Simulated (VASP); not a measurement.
All values below come from LDA (Ceperley-Alder, Perdew-Zunger), VASP's LDA PAW potentials (set 64) (plane waves; VASP).

VASP ran on this input.

### INCAR
```
SYSTEM  =  ZnS
PREC  =  Accurate; ENCUT  =  500; LREAL  =  .FALSE.
LASPH  =  .TRUE.
EDIFF  =  1E-6; NELM  =  100; ALGO  =  Normal
LMAXMIX  =  4
ISMEAR  =  0; SIGMA  =  0.05
IBRION  =  2; NSW  =  40; ISIF  =  3
EDIFFG  =  -0.02; PSTRESS  =  200
LWAVE  =  .FALSE.; LCHARG  =  .FALSE.
```

File POSCAR:
```
ZnS
1
    1.7654940333    -3.0579252771     0.0000000000
    1.7654940333     3.0579252771     0.0000000000
    0.0000000000     0.0000000000     5.8632342075
Zn S
2 2
Direct
  0.6666670000   0.3333330000   0.5023093976
  0.3333330000   0.6666670000   0.0023093976
  0.6666670000   0.3333330000   0.8726906024
  0.3333330000   0.6666670000   0.3726906024
```

### KPOINTS
```
Automatic mesh
0
Gamma
7 7 4
0 0 0
```

POTCAR, in this order: Zn S (LDA.64 set). Program: vasp_std.

What VASP printed:

**OUTCAR**
```
 ion  position               nearest neighbor table
   1  0.667  0.333  0.502-   3 2.17   4 2.18   4 2.18   4 2.18
   2  0.333  0.667  0.002-   4 2.17   3 2.18   3 2.18   3 2.18
   3  0.667  0.333  0.873-   1 2.17   2 2.18   2 2.18   2 2.18
   4  0.333  0.667  0.373-   2 2.17   1 2.18   1 2.18   1 2.18
  LATTYP: Found a hexagonal cell.
 ALAT       =     3.5309879895
 C/A-ratio  =     1.6605081141
 Subroutine PRICEL returns:
 Original cell was already a primitive cell.
 Subroutine GETGRP returns: Found 12 space group operations
The static configuration has the point symmetry C_3v.
 The point group associated with its full space group is C_6v.
The dynamic configuration has the point symmetry C_3v.
 Subroutine INISYM returns: Found 12 space group operations
 Subroutine IBZKPT returns following result:
 Found     24 irreducible k-points:

 Following reciprocal coordinates:
            Coordinates               Weight
  0.000000  0.000000  0.000000      1.000000
  0.142857 -0.000000  0.000000      6.000000
  0.285714 -0.000000  0.000000      6.000000
  0.428571 -0.000000  0.000000      6.000000
  0.142857  0.142857  0.000000      6.000000
  0.285714  0.142857  0.000000     12.000000
  0.428571  0.142857  0.000000      6.000000
  0.285714  0.285714  0.000000      6.000000
  0.000000  0.000000  0.250000      2.000000
  0.142857 -0.000000  0.250000     12.000000
  0.285714 -0.000000  0.250000     12.000000
  0.428571 -0.000000  0.250000     12.000000
  0.142857  0.142857  0.250000     12.000000
  0.285714  0.142857  0.250000     24.000000
  0.428571  0.142857  0.250000     12.000000
  0.285714  0.285714  0.250000     12.000000
  0.000000  0.000000  0.500000      1.000000
  0.142857 -0.000000  0.500000      6.000000
  0.285714 -0.000000  0.500000      6.000000
  0.428571 -0.000000  0.500000      6.000000
  0.142857  0.142857  0.500000      6.000000
  0.285714  0.142857  0.500000     12.000000
  0.428571  0.142857  0.500000      6.000000
  0.285714  0.285714  0.500000      6.000000
   k-points           NKPTS =     24   k-points in BZ     NKDIM =     24   number of bands    NBANDS=     22
   number of dos      NEDOS =    301   number of ions     NIONS =      4
   total plane-waves  NPLWV =  37632
   dimension x,y,z NGX =    28 NGY =   28 NGZ =   48
   dimension x,y,z NGXF=    56 NGYF=   56 NGZF=   96
   ions per type =               2   2
   PREC   = accura    normal or accurate (medium, high low for compatibility)
   ISTART =      0    job   : 0-new  1-cont  2-samecut
   ICHARG =      2    charge: 1-file 2-atom 10-const
   ISPIN  =      1    spin polarized calculation?
   LNONCOLLINEAR =      F non collinear calculations
   LSORBIT =      F    spin-orbit coupling
   INIWAV =      1    electr: 0-lowe 1-rand  2-diag
   ENCUT  =  500.0 eV  36.75 Ry    6.06 a.u.   6.44  6.44 10.69*2*pi/ulx,y,z
   NELM   =    100;   NELMIN=  2; NELMDL= -5     # of ELM steps
   EDIFF  = 0.1E-05   stopping-criterion for ELM
   LREAL  =      F    real-space projection
   NLSPLINE    = F    spline interpolate recip. space projectors
   LMAXMIX     =    4 max onsite mixed and CHGCAR
   VOSKOWN=      0    Vosko Wilk Nusair interpolation
   EDIFFG = -.2E-01   stopping-criterion for IOM
   NSW    =     40    number of steps for IOM
   NBLOCK =      1;   KBLOCK =     40    inner block; outer block
   IBRION =      2    ionic relax: 0-MD 1-quasi-New 2-CG
   NFREE  =      1    steps in history (QN), initial steepest desc. (CG)
   ISIF   =      3    stress and relaxation
   ISYM   =      2    0-nonsym 1-usesym 2-fastsym
   TEIN   =    0.0    initial temperature
   TEBEG  =    0.0;   TEEND  =   0.0 temperature during run
   SMASS  =  -3.00    Nose mass-parameter (am)
   PSTRESS=  200.0 pullay stress
...
```

OSZICAR:
```
       N       E                     dE             d eps       ncg     rms          rms(c)
DAV:   1     0.237744146175E+03    0.23774E+03   -0.17564E+04  1056   0.207E+03
DAV:   2     0.513111050344E+01   -0.23261E+03   -0.22712E+03  1080   0.390E+02
DAV:   3    -0.163106722849E+02   -0.21442E+02   -0.21359E+02  1266   0.123E+02
DAV:   4    -0.168088541785E+02   -0.49818E+00   -0.49767E+00  1230   0.190E+01
DAV:   5    -0.168182492112E+02   -0.93950E-02   -0.93930E-02  1318   0.260E+00    0.155E+01
DAV:   6    -0.158224538684E+02    0.99580E+00   -0.24645E+00  1340   0.530E+01    0.112E+01
DAV:   7    -0.158404557767E+02   -0.18002E-01   -0.29001E+00  1086   0.109E+01    0.391E+00
DAV:   8    -0.157968362957E+02    0.43619E-01   -0.10891E-01  1444   0.285E+00    0.140E+00
DAV:   9    -0.157880817216E+02    0.87546E-02   -0.56935E-02  1352   0.236E+00    0.363E-01
DAV:  10    -0.157880882746E+02   -0.65530E-05   -0.14085E-03  1364   0.601E-01    0.301E-01
DAV:  11    -0.157881261574E+02   -0.37883E-04   -0.10847E-04  1318   0.133E-01    0.127E-01
DAV:  12    -0.157881012698E+02    0.24888E-04   -0.11129E-04  1284   0.294E-01    0.777E-02
DAV:  13    -0.157881039117E+02   -0.26419E-05   -0.45942E-05  1608   0.571E-02    0.276E-02
DAV:  14    -0.157881031787E+02    0.73302E-06   -0.32783E-06   954   0.336E-02
   1 F= -.78853253E+01 E0= -.78853253E+01  d E =-.788533E+01
```

File OUTCAR:
```
------------------------ aborting loop because EDIFF is reached ----------------------------------------
  FORCE on cell =-STRESS in cart. coord.  units (eV):
  Direction    XX          YY          ZZ          XY          YZ          ZX
  --------------------------------------------------------------------------------------
  Total        7.9573042      7.9573037      7.9718069      0.0000000      0.0000000      0.0000000
  in kB      201.3799285    201.3799168    201.7469560      0.0000000      0.0000000      0.0000000
  external PRESSURE =       1.5022671 kB  Pullay stress =     200.0000000 kB
  volume of cell :       63.31
      direct lattice vectors                 reciprocal lattice vectors
     1.765494033 -3.057925277  0.000000000     0.283206848 -0.163509555  0.000000000
     1.765494033  3.057925277  0.000000000     0.283206848  0.163509555  0.000000000
     0.000000000  0.000000000  5.863234207     0.000000000  0.000000000  0.170554333
  FREE ENERGIE OF THE ION-ELECTRON SYSTEM (eV)
  ---------------------------------------------------
  free  energy   TOTEN  =       -15.7881031787 eV

  energy  without entropy=      -15.7881031787  energy(sigma->0) =      -15.78810318
  enthalpy is  TOTEN    =        -7.8853253199 eV   P V=        7.9027778588

 reached required accuracy - stopping structural energy minimisation
```
(Selected blocks of OUTCAR.)

The compound is ZnS in the wurtzite structure, the high-temperature form. It was relaxed first under an external pressure of 20 GPa.
